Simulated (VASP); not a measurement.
# A VASP study of FeSi2 (Linzhiite) (PBEsol + U): structure first, properties next, part 5 of 8

What structure does FeSi2 (Linzhiite) take at this level, and what are its properties? The start is a cell from a database of measured crystal structures.

VASP 6.6.1, plane waves and PAW; the level of theory is named at each step.

Still holding for the runs below: The cell holds one magnetic atom, so no antiferromagnetic order fits into it. The k-mesh is coarse for a metal. A U on the itinerant d states of such a compound is hard to justify; it moves the bands at the Fermi level.

So far, moment of the cell, from the last line of the log (μB): step 3 (full relaxation (PBEsol + U)) -0.200; step 4 (second relaxation) 0.200. The relaxed cell has a = 2.658, c = 5.094 Å (conventional setting).

## (6) Bands along the symmetry lines (PBEsol + U)

This step: PBEsol, DFT+U (Fe d 3 eV), spin-polarised from a ferromagnetic start; plane waves and PAW (Fe, Si) (VASP 6.6.1).

The mesh alone shows little of the dispersion and can miss band extrema, so KPOINTS_OPT adds a path through the symmetry points after the self-consistent cycle.

File INCAR:

```
SYSTEM = FeSi2
PREC = Accurate
ENCUT = 400
EDIFF = 1E-06
NELM = 100
ISMEAR = 0
SIGMA = 0.05
LREAL = .FALSE.
ALGO = Normal
GGA = PS
NBANDS = 22
ISPIN = 2
MAGMOM = 0.222 -0.008 -0.008
LDAU = .TRUE.
LDAUTYPE = 2
LDAUL = 2 -1
LDAUU = 3 0
LDAUJ = 0 0
LDAUPRINT = 1
LASPH = .TRUE.
LMAXMIX = 4
LORBIT = 11
LWAVE = .FALSE.
LCHARG = .FALSE.
KPAR = 2
```

File POSCAR:

```
FeSi2
1.0
    2.6583888386      0.0000000000      0.0000000000
    0.0000000000      2.6583888386      0.0000000000
    0.0000000000      0.0000000000      5.0936882666
Fe Si
1 2
Direct
    0.0000000000      0.0000000000      0.0000000000
    0.5000000000      0.5000000000      0.2706658671
    0.5000000000      0.5000000000      0.7293341329
```

File KPOINTS:

```
Automatic mesh
0
Gamma
8 8 5
0 0 0
```

File KPOINTS_OPT:

```
Line mode
16
Line-mode
Reciprocal
  0.00000000   0.00000000   0.00000000 GAMMA
  0.00000000   0.50000000   0.00000000 X

  0.00000000   0.50000000   0.00000000 X
  0.50000000   0.50000000   0.00000000 M

  0.50000000   0.50000000   0.00000000 M
  0.00000000   0.00000000   0.00000000 GAMMA

  0.00000000   0.00000000   0.00000000 GAMMA
  0.00000000   0.00000000   0.50000000 Z

  0.00000000   0.00000000   0.50000000 Z
  0.00000000   0.50000000   0.50000000 R

  0.00000000   0.50000000   0.50000000 R
  0.50000000   0.50000000   0.50000000 A

  0.50000000   0.50000000   0.50000000 A
  0.00000000   0.00000000   0.50000000 Z

  0.00000000   0.50000000   0.00000000 X
  0.00000000   0.50000000   0.50000000 R

  0.50000000   0.50000000   0.00000000 M
  0.50000000   0.50000000   0.50000000 A
```

PAW data sets: Fe and Si (PBE family, release 64).

Command:

```
> mpirun -np 2 vasp_std
```

What it wrote:

```text
[... set-up lines as in an earlier step ...]
 entering main loop
       N       E                     dE             d eps       ncg     rms          rms(c)
DAV:   1     0.533792285735E+02    0.53379E+02   -0.53085E+03  4160   0.575E+02
DAV:   2    -0.165246096616E+02   -0.69904E+02   -0.58432E+02  4310   0.146E+02
DAV:   3    -0.201390582993E+02   -0.36144E+01   -0.35026E+01  4930   0.359E+01
DAV:   4    -0.201806281640E+02   -0.41570E-01   -0.41529E-01  4628   0.361E+00
DAV:   5    -0.201812096675E+02   -0.58150E-03   -0.58147E-03  4956   0.478E-01    0.180E+01
DAV:   6    -0.218803862829E+02   -0.16992E+01   -0.53156E+00  4514   0.568E+01    0.152E+01
DAV:   7    -0.190283969245E+02    0.28520E+01   -0.65056E+00  5062   0.505E+01    0.640E+00
DAV:   8    -0.188405074174E+02    0.18789E+00   -0.20167E-01  5240   0.793E+00    0.161E+00
DAV:   9    -0.188437751847E+02   -0.32678E-02   -0.30419E-02  5716   0.226E+00    0.712E-01
DAV:  10    -0.188459998409E+02   -0.22247E-02   -0.37948E-03  5862   0.546E-01    0.278E-01
DAV:  11    -0.188463528610E+02   -0.35302E-03   -0.74042E-04  5614   0.420E-01    0.138E-01
DAV:  12    -0.188463902077E+02   -0.37347E-04   -0.13795E-04  5622   0.156E-01    0.669E-02
DAV:  13    -0.188464225981E+02   -0.32390E-04   -0.18488E-05  5386   0.340E-02    0.205E-02
DAV:  14    -0.188464279378E+02   -0.53397E-05   -0.30756E-06  5000   0.177E-02    0.968E-03
DAV:  15    -0.188464281522E+02   -0.21441E-06   -0.51251E-07  3068   0.113E-02
   1 F= -.18846428E+02 E0= -.18846196E+02  d E =-.464803E-03  mag=     0.1997
 Start KPOINTS_OPT (optional k-point list driver)
k-point batch [1-45\144]
       N       E                     dE             ncg
DAV:   1     0.728308376830E+04   -0.13193E+05     4088
DAV:   2     0.407006690130E+04   -0.32130E+04     4328
DAV:   3     0.390805629136E+04   -0.16201E+03     4790
DAV:   4     0.390628009751E+04   -0.17762E+01     4676
DAV:   5     0.390625764482E+04   -0.22453E-01     4704
DAV:   6     0.390625717374E+04   -0.47108E-03     4780
DAV:   7     0.390625716243E+04   -0.11310E-04     4802
DAV:   8     0.390625716216E+04   -0.26971E-06     3638
[...]
k-point batch [136-144\144]
       N       E                     dE             ncg
DAV:   1     0.206168766739E+05   -0.53784E+04      840
DAV:   2     0.200337248751E+05   -0.58315E+03      918
DAV:   3     0.200046637417E+05   -0.29061E+02      924
DAV:   4     0.200044047391E+05   -0.25900E+00      924
DAV:   5     0.200044009921E+05   -0.37470E-02      930
DAV:   6     0.200044009036E+05   -0.88475E-04      918
DAV:   7     0.200044009013E+05   -0.22982E-05      912
DAV:   8     0.200044009013E+05   -0.54184E-07      648
```

The job ended after 89 s (2 MPI ranks of AMD EPYC 7R43, shared host; peak memory 0.31 GiB).

Parts of OUTCAR (step 6):

```text
   k-points           NKPTS =     45   k-points in BZ     NKDIM =     45   number of bands    NBANDS=     22

   NELECT =      16.0000    total number of electrons

atom =   1  type =  1  l = 2

 onsite density matrix

spin component  1

  0.8060  0.0000  0.0000 -0.0000 -0.0000
  0.0000  0.7487  0.0000  0.0000  0.0000
  0.0000  0.0000  0.6983  0.0000  0.0000
 -0.0000  0.0000  0.0000  0.7487  0.0000
 -0.0000  0.0000  0.0000  0.0000  0.5599

spin component  2

  0.8026  0.0000  0.0000  0.0000 -0.0000
  0.0000  0.7328  0.0000  0.0000 -0.0000
  0.0000  0.0000  0.6437  0.0000  0.0000
  0.0000  0.0000  0.0000  0.7328  0.0000
 -0.0000 -0.0000  0.0000  0.0000  0.4210

 occupancies and eigenvectors

  o =  0.4210  v =  0.0000  0.0000  0.0000  0.0000  0.0000  0.0000  0.0000 -0.0000  0.0000  1.0000      0.0000  0.0000  0.0000  0.0000  0.0000  0.0000  0.0000  0.0000  0.0000  0.0000
  o =  0.5599  v =  0.0000 -0.0000  0.0000  0.0000 -1.0000  0.0000  0.0000  0.0000  0.0000  0.0000      0.0000  0.0000  0.0000  0.0000  0.0000  0.0000  0.0000  0.0000  0.0000  0.0000
  o =  0.6437  v =  0.0000  0.0000  0.0000  0.0000  0.0000  0.0000 -0.0000  1.0000  0.0000  0.0000      0.0000  0.0000  0.0000  0.0000  0.0000  0.0000  0.0000  0.0000  0.0000  0.0000
  o =  0.6983  v =  0.0000  0.0000 -1.0000  0.0000 -0.0000  0.0000  0.0000  0.0000  0.0000  0.0000      0.0000  0.0000  0.0000  0.0000  0.0000  0.0000  0.0000  0.0000  0.0000  0.0000
  o =  0.7328  v =  0.0000  0.0000  0.0000  0.0000  0.0000  0.0000  0.9880  0.0000 -0.1543 -0.0000      0.0000  0.0000  0.0000  0.0000  0.0000  0.0000  0.0000  0.0000  0.0000  0.0000
  o =  0.7328  v =  0.0000  0.0000  0.0000  0.0000  0.0000  0.0000  0.1543 -0.0000  0.9880 -0.0000      0.0000  0.0000  0.0000  0.0000  0.0000  0.0000  0.0000  0.0000  0.0000  0.0000
  o =  0.7487  v =  0.0000  0.8685  0.0000  0.4957 -0.0000  0.0000  0.0000  0.0000  0.0000  0.0000      0.0000  0.0000  0.0000  0.0000  0.0000  0.0000  0.0000  0.0000  0.0000  0.0000
  o =  0.7487  v =  0.0000  0.4957 -0.0000 -0.8685 -0.0000  0.0000  0.0000  0.0000  0.0000  0.0000      0.0000  0.0000  0.0000  0.0000  0.0000  0.0000  0.0000  0.0000  0.0000  0.0000
  o =  0.8026  v =  0.0000  0.0000  0.0000  0.0000  0.0000  1.0000  0.0000  0.0000  0.0000  0.0000      0.0000  0.0000  0.0000  0.0000  0.0000  0.0000  0.0000  0.0000  0.0000  0.0000
  o =  0.8060  v =  1.0000  0.0000  0.0000  0.0000  0.0000  0.0000  0.0000  0.0000  0.0000  0.0000      0.0000  0.0000  0.0000  0.0000  0.0000  0.0000  0.0000  0.0000  0.0000  0.0000

 E-fermi :  10.1750

 spin component 1
 k-point     1 :       0.0000    0.0000    0.0000
  band No.  band energies     occupation
    ...
      4       6.4244      1.00000
      5       8.2554      1.00000
      6       8.2624      1.00000
      7       8.2624      1.00000
      8       8.9156      1.00000
      9      14.9874      0.00000
     10      14.9874      0.00000
     11      16.7715      0.00000
     12      17.3979      0.00000
     13      18.2377      0.00000
    ...

 k-point     2 :       0.1250    0.0000    0.0000
  band No.  band energies     occupation
    ...
      4       6.4083      1.00000
      5       8.0099      1.00000
      6       8.2360      1.00000
      7       8.3195      1.00000
      8       8.6562      1.00000
      9      12.5462      0.00000
     10      15.4050      0.00000
     11      16.4311      0.00000
     12      17.1646      0.00000
     13      17.9062      0.00000
    ...

  Total       -0.0058315     -0.0058315     -0.0138245      0.0000000      0.0000000     -0.0000000
  in kB       -0.2595495     -0.2595495     -0.6153047      0.0000000      0.0000000     -0.0000000
  external PRESSURE =      -0.3781346 kB  Pullay stress =       0.0000000 kB

 POSITION                                       TOTAL-FORCE (eV/Angst)
 -----------------------------------------------------------------------------------
      0.00000      0.00000      0.00000         0.000000     -0.000000      0.000000
      1.32919      1.32919      1.37869         0.000000      0.000000      0.002357
      1.32919      1.32919      3.71500         0.000000     -0.000000     -0.002357
 -----------------------------------------------------------------------------------
    total drift:                                0.000000      0.000000      0.000000

  FREE ENERGIE OF THE ION-ELECTRON SYSTEM (eV)
  ---------------------------------------------------
  free  energy   TOTEN  =       -18.8464281522 eV

  energy  without entropy=      -18.8459633491  energy(sigma->0) =      -18.84619575

[... 9 parts as in an earlier step ...]

[... 13 further parts left out ...]
```

This step gave:

| Item | Value |
| --- | --- |
| SCF cycles | 15 |
| bands | 22 |
| Fermi energy | 10.18 eV |
| pressure | -0.03781 GPa |
| moment of the cell, from the last line of the log | 0.1997 μB |

Spin up. The electronic bands at the labelled points (eV, zero at the Fermi level; # counts the bands kept):

| point | #5 | #6 | #7 | #8 | #9 | #10 | #11 | #12 |
| --- | --- | --- | --- | --- | --- | --- | --- | --- |
| Γ | -1.92 | -1.91 | -1.91 | -1.26 | 4.81 | 4.81 | 6.60 | 7.22 |
| 0.53 of the way | -2.87 | -2.29 | -2.14 | -1.69 | 0.15 | 3.50 | 5.25 | 6.49 |
| X | -3.83 | -3.41 | -2.70 | -1.51 | -0.05 | 1.31 | 2.35 | 8.05 |
| 0.47 of the way | -4.45 | -2.50 | -1.94 | -0.23 | -0.09 | 1.35 | 2.61 | 3.20 |
| M | -4.44 | -3.28 | -2.47 | 0.14 | 0.75 | 2.58 | 3.04 | 3.04 |
| 0.47 of the way | -3.75 | -3.30 | -1.96 | -0.93 | 0.01 | 1.82 | 4.25 | 4.57 |
| Γ | -1.92 | -1.91 | -1.91 | -1.26 | 4.81 | 4.81 | 6.60 | 7.22 |
| 0.53 of the way | -2.05 | -1.93 | -1.93 | -1.26 | 3.89 | 5.26 | 5.26 | 6.70 |
| Z | -2.35 | -1.95 | -1.95 | -1.26 | 2.45 | 6.00 | 6.00 | 6.43 |
| 0.47 of the way | -3.71 | -1.98 | -1.77 | -1.76 | 1.71 | 2.25 | 2.52 | 7.49 |
| R | -3.46 | -2.71 | -2.70 | -1.52 | 0.55 | 2.41 | 4.89 | 4.95 |
| 0.53 of the way | -3.20 | -3.16 | -2.02 | -1.62 | 0.43 | 2.53 | 4.19 | 4.82 |
| A | -3.24 | -3.24 | -2.04 | 0.14 | 0.20 | 0.20 | 1.16 | 2.72 |
| 0.47 of the way | -3.45 | -3.12 | -2.19 | -0.40 | 1.35 | 1.41 | 3.23 | 3.52 |
| Z | -2.35 | -1.95 | -1.95 | -1.26 | 2.45 | 6.00 | 6.00 | 6.43 |
| jump to X | -3.83 | -3.41 | -2.70 | -1.51 | -0.05 | 1.31 | 2.35 | 8.05 |
| 0.47 of the way | -3.96 | -2.87 | -2.70 | -1.51 | 0.31 | 1.65 | 3.13 | 6.60 |
| R | -3.46 | -2.71 | -2.70 | -1.52 | 0.55 | 2.41 | 4.89 | 4.95 |
| jump to M | -4.44 | -3.28 | -2.47 | 0.14 | 0.75 | 2.58 | 3.04 | 3.04 |
| 0.53 of the way | -3.73 | -3.73 | -2.26 | 0.14 | 1.03 | 1.03 | 1.73 | 1.87 |
| A | -3.24 | -3.24 | -2.04 | 0.14 | 0.20 | 0.20 | 1.16 | 2.72 |

Of the projections kept (Fe, Si), the largest for each band there; the rest of the weight can lie on other orbitals:

| point | #5 | #6 | #7 | #8 | #9 | #10 | #11 | #12 |
| --- | --- | --- | --- | --- | --- | --- | --- | --- |
| Γ | Fe 0.94 | Fe 0.96 | Fe 0.96 | Fe 1.00 | Si 0.78 | Si 0.78 | Si 0.84 | Fe 1.00 |
| X | Si 0.66 | Fe 0.99 | Fe 0.96 | Fe 1.00 | Fe 0.98 | Fe 0.71 | Fe 1.00 | Si 0.97 |
| M | Si 0.66 | Si 0.79 | Fe 1.00 | Fe 1.00 | Si 1.00 | Fe 1.00 | Fe 0.97 | Fe 0.97 |
| Γ | Fe 0.94 | Fe 0.96 | Fe 0.96 | Fe 1.00 | Si 0.78 | Si 0.78 | Si 0.84 | Fe 1.00 |
| Z | Si 0.69 | Fe 0.95 | Fe 0.95 | Fe 1.00 | Fe 0.70 | Si 0.68 | Si 0.68 | - |
| R | Fe 0.71 | Fe 0.98 | Fe 0.97 | Fe 1.00 | Fe 0.96 | Si 0.85 | Fe 0.60 | Fe 0.85 |

Spin down. Electronic bands along the path, in eV, zero at the Fermi level; # counts the bands kept:

| point | #5 | #6 | #7 | #8 | #9 | #10 | #11 | #12 |
| --- | --- | --- | --- | --- | --- | --- | --- | --- |
| Γ | -1.72 | -1.72 | -1.61 | -1.11 | 4.80 | 4.80 | 6.59 | 7.35 |
| 0.53 of the way | -2.76 | -2.01 | -1.91 | -1.49 | 0.53 | 3.57 | 5.34 | 6.49 |
| X | -3.84 | -3.01 | -2.59 | -1.30 | 0.41 | 1.46 | 2.70 | 8.02 |
| 0.47 of the way | -4.39 | -2.10 | -1.91 | -0.11 | 0.43 | 1.48 | 2.88 | 3.24 |
| M | -4.44 | -3.26 | -2.23 | 0.72 | 0.99 | 2.79 | 3.07 | 3.07 |
| 0.47 of the way | -3.54 | -3.25 | -1.69 | -0.78 | 0.45 | 1.98 | 4.33 | 4.57 |
| Γ | -1.72 | -1.72 | -1.61 | -1.11 | 4.80 | 4.80 | 6.59 | 7.35 |
| 0.53 of the way | -1.84 | -1.75 | -1.75 | -1.11 | 4.00 | 5.25 | 5.25 | 6.72 |
| Z | -2.36 | -1.77 | -1.77 | -1.11 | 2.66 | 5.97 | 5.97 | 6.43 |
| 0.47 of the way | -3.30 | -1.86 | -1.77 | -1.57 | 1.99 | 2.35 | 2.68 | 7.51 |
| R | -3.36 | -2.58 | -2.29 | -1.31 | 1.18 | 2.40 | 4.96 | 4.98 |
| 0.53 of the way | -3.15 | -3.06 | -1.61 | -1.47 | 1.12 | 2.56 | 4.22 | 4.85 |
| A | -3.26 | -3.26 | -1.74 | 0.32 | 0.32 | 0.99 | 1.17 | 2.80 |
| 0.47 of the way | -3.09 | -3.00 | -1.91 | -0.38 | 1.46 | 1.82 | 3.36 | 3.58 |
| Z | -2.36 | -1.77 | -1.77 | -1.11 | 2.66 | 5.97 | 5.97 | 6.43 |
| jump to X | -3.84 | -3.01 | -2.59 | -1.30 | 0.41 | 1.46 | 2.70 | 8.02 |
| 0.47 of the way | -3.91 | -2.59 | -2.49 | -1.31 | 0.86 | 1.75 | 3.33 | 6.62 |
| R | -3.36 | -2.58 | -2.29 | -1.31 | 1.18 | 2.40 | 4.96 | 4.98 |
| jump to M | -4.44 | -3.26 | -2.23 | 0.72 | 0.99 | 2.79 | 3.07 | 3.07 |
| 0.53 of the way | -3.73 | -3.73 | -1.99 | 0.99 | 1.13 | 1.13 | 1.80 | 1.88 |
| A | -3.26 | -3.26 | -1.74 | 0.32 | 0.32 | 0.99 | 1.17 | 2.80 |

Of the projections kept (Fe, Si), the largest for each band there; the rest of the weight can lie on other orbitals:

| point | #5 | #6 | #7 | #8 | #9 | #10 | #11 | #12 |
| --- | --- | --- | --- | --- | --- | --- | --- | --- |
| Γ | Fe 0.95 | Fe 0.95 | Fe 0.94 | Fe 1.00 | Si 0.78 | Si 0.78 | Si 0.85 | Fe 1.00 |
| X | Si 0.66 | Fe 0.99 | Fe 0.96 | Fe 1.00 | Fe 0.98 | Fe 0.72 | Fe 1.00 | Si 0.96 |
| M | Si 0.66 | Si 0.79 | Fe 1.00 | Si 1.00 | Fe 1.00 | Fe 1.00 | Fe 0.97 | Fe 0.97 |
| Γ | Fe 0.95 | Fe 0.95 | Fe 0.94 | Fe 1.00 | Si 0.78 | Si 0.78 | Si 0.85 | Fe 1.00 |
| Z | Si 0.70 | Fe 0.95 | Fe 0.95 | Fe 1.00 | Fe 0.72 | Si 0.68 | Si 0.68 | - |
| R | Fe 0.70 | Fe 0.96 | Fe 0.98 | Fe 1.00 | Fe 0.96 | Si 0.86 | Fe 0.85 | Fe 0.61 |

There is no gap at this level.

Spin up: of the bands kept, 2 cross the Fermi level on this path. Spin down: of the bands kept, 1 crosses the Fermi level on this path.

[end of part 5 of 8]

[Lines on the potential files, build, host, timing and source positions are cut from VASP's logs without a mark.]

[Logs are printed without paths, hosts, clocks, repeated set-up lines and the standing remarks that a program may print on its own settings, such as how far it seeks lower states.]

[Hosts, paths, dates, database ids (printed as entryN), source tags and the programs' standing remarks are cut or masked in the printed files.]

[A measured line is paired with the nearest computed mode of its activity, which favours agreement.]

[In band tables of VASP the shares of atoms and orbitals are scaled to a sum of 1 inside the atoms' spheres.]
